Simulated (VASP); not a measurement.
VASP input:

INCAR:
```
SYSTEM = SiC
PREC = Accurate
ENCUT = 520
EDIFF = 1E-6
NELM = 100
ALGO = Normal
LREAL = .FALSE.
LASPH = .TRUE.
ISMEAR = 0
SIGMA = 0.05
GGA = PE
LWAVE = .FALSE.
LCHARG = .FALSE.
ISIF = 2
IBRION = 2
NSW = 40
EDIFFG = 0.01
```

### KPOINTS
```
Automatic mesh
0
Gamma
8 8 8
0 0 0
```

File POSCAR:
```
SiC
1
    0.0000000000     2.1800000000     2.1800000000
    2.1800000000     0.0000000000     2.1800000000
    2.1800000000     2.1800000000     0.0000000000
Si C
1 1
Direct
 -0.0160550459   0.0160550459   0.0389908257
  0.2500000000   0.2500000000   0.2500000000
```

POTCAR, in this order: Si C (PBE.64 set). Program: vasp_std.

Output of the run:

**standard output**
```
 POSCAR found type information on POSCAR SiC
 POSCAR found :  2 types and       2 ions
 Reading from existing POTCAR
 Reading from existing POTCAR
 LDA part: xc-table for (Slater+PW92), standard interpolation
 POSCAR, INCAR and KPOINTS ok, starting setup
 WAVECAR not read
 entering main loop
       N       E                     dE             d eps       ncg     rms          rms(c)
DAV:   1     0.534813777544E+01    0.53481E+01   -0.41211E+03  4288   0.845E+02
DAV:   2    -0.164044691398E+02   -0.21753E+02   -0.20909E+02  5968   0.109E+02
DAV:   3    -0.168030858759E+02   -0.39862E+00   -0.39862E+00  4976   0.182E+01
DAV:   4    -0.168042821133E+02   -0.11962E-02   -0.11962E-02  6552   0.108E+00
DAV:   5    -0.168042831191E+02   -0.10058E-05   -0.10057E-05  4968   0.207E-02    0.894E+00
DAV:   6    -0.149585089067E+02    0.18458E+01   -0.78595E+00  4456   0.159E+01    0.390E+00
DAV:   7    -0.149035085113E+02    0.55000E-01   -0.35125E-01  6640   0.425E+00    0.180E+00
DAV:   8    -0.148953850281E+02    0.81235E-02   -0.19846E-02  4176   0.130E+00    0.167E-01
DAV:   9    -0.148956712367E+02   -0.28621E-03   -0.90473E-04  6776   0.263E-01    0.108E-01
DAV:  10    -0.148957787734E+02   -0.10754E-03   -0.22370E-04  5864   0.120E-01    0.238E-02
DAV:  11    -0.148957807625E+02   -0.19892E-05   -0.33254E-05  5328   0.384E-02    0.755E-03
DAV:  12    -0.148957810980E+02   -0.33553E-06   -0.15061E-06  4080   0.112E-02
   1 F= -.14895781E+02 E0= -.14895781E+02  d E =-.148958E+02
 bond charge predicted
       N       E                     dE             d eps       ncg     rms          rms(c)
DAV:   1    -0.149701451378E+02   -0.74364E-01   -0.43195E+01  4208   0.594E+01    0.169E+00
DAV:   2    -0.149578211582E+02    0.12324E-01   -0.47917E-01  6952   0.681E+00    0.848E-01
DAV:   3    -0.149393826157E+02    0.18439E-01   -0.82074E-02  4584   0.223E+00    0.158E-01
DAV:   4    -0.149396853340E+02   -0.30272E-03   -0.53839E-03  5584   0.668E-01    0.121E-01
DAV:   5    -0.149396781831E+02    0.71509E-05   -0.36104E-04  5840   0.134E-01    0.416E-02
DAV:   6    -0.149396869709E+02   -0.87877E-05   -0.20994E-05  5448   0.435E-02    0.863E-03
DAV:   7    -0.149396876762E+02   -0.70529E-06   -0.18437E-06  4960   0.125E-02
   2 F= -.14939688E+02 E0= -.14939688E+02  d E =-.439066E-01
 trial-energy change:   -0.043907  1 .order   -0.071537   -0.609812    0.466738
 bond charge predicted
       N       E                     dE             d eps       ncg     rms          rms(c)
DAV:   1    -0.150603547663E+02   -0.12067E+00   -0.97266E+00  4200   0.282E+01    0.772E-01
DAV:   2    -0.150565331331E+02    0.38216E-02   -0.92119E-02  6832   0.296E+00    0.384E-01
DAV:   3    -0.150526621208E+02    0.38710E-02   -0.17092E-02  4768   0.105E+00    0.603E-02
DAV:   4    -0.150527517498E+02   -0.89629E-04   -0.10759E-03  5528   0.307E-01    0.512E-02
DAV:   5    -0.150527562513E+02   -0.45015E-05   -0.31380E-05  5928   0.498E-02    0.134E-02
DAV:   6    -0.150527576725E+02   -0.14212E-05   -0.30068E-06  5296   0.176E-02    0.265E-03
DAV:   7    -0.150527576876E+02   -0.15096E-07   -0.14870E-07  2368   0.330E-03
   3 F= -.15052758E+02 E0= -.15052758E+02  d E =-.156977E+00
 reached required accuracy - stopping structural energy minimisation
```

File OUTCAR:
```
------------------------ aborting loop because EDIFF is reached ----------------------------------------
  FORCE on cell =-STRESS in cart. coord.  units (eV):
  Direction    XX          YY          ZZ          XY          YZ          ZX
  --------------------------------------------------------------------------------------
  Total        0.3862164      0.3866320      0.3760541     -0.1747846      0.0358170     -0.0083517
  in kB       29.8635768     29.8957125     29.0777914    -13.5149430      2.7694956     -0.6457806
  external PRESSURE =      29.6123602 kB  Pullay stress =       0.0000000 kB
  volume of cell :       20.72
      direct lattice vectors                 reciprocal lattice vectors
     0.000000000  2.180000000  2.180000000    -0.229357798  0.229357798  0.229357798
     2.180000000  0.000000000  2.180000000     0.229357798 -0.229357798  0.229357798
     2.180000000  2.180000000  0.000000000     0.229357798  0.229357798 -0.229357798
  FREE ENERGIE OF THE ION-ELECTRON SYSTEM (eV)
  ---------------------------------------------------
  free  energy   TOTEN  =       -15.0527576876 eV

  energy  without entropy=      -15.0527576876  energy(sigma->0) =      -15.05275769

 reached required accuracy - stopping structural energy minimisation
```
(Selected blocks of OUTCAR.)

Q: The run ends quietly. Is anything wrong with it?

A: The cause: EDIFFG is positive, so the stop tests the energy change and not the forces. The run ends without an error. Against the sound run, the energy per atom (σ→0) increases by 0.002 eV/atom; the pressure rises by 0.05 GPa; the band gap falls by 0.10 eV. To mend it, set EDIFFG = -0.01.

The mended run (PBE GGA, plane waves, VASP's PBE PAW potentials (set 64)) converges, and its OSZICAR ends with
```
   7 F= -.15057222E+02 E0= -.15057222E+02  d E =-.111610E-03
```

The compound is SiC in the zinc blende structure. In the starting cell atoms are displaced from their ideal sites.
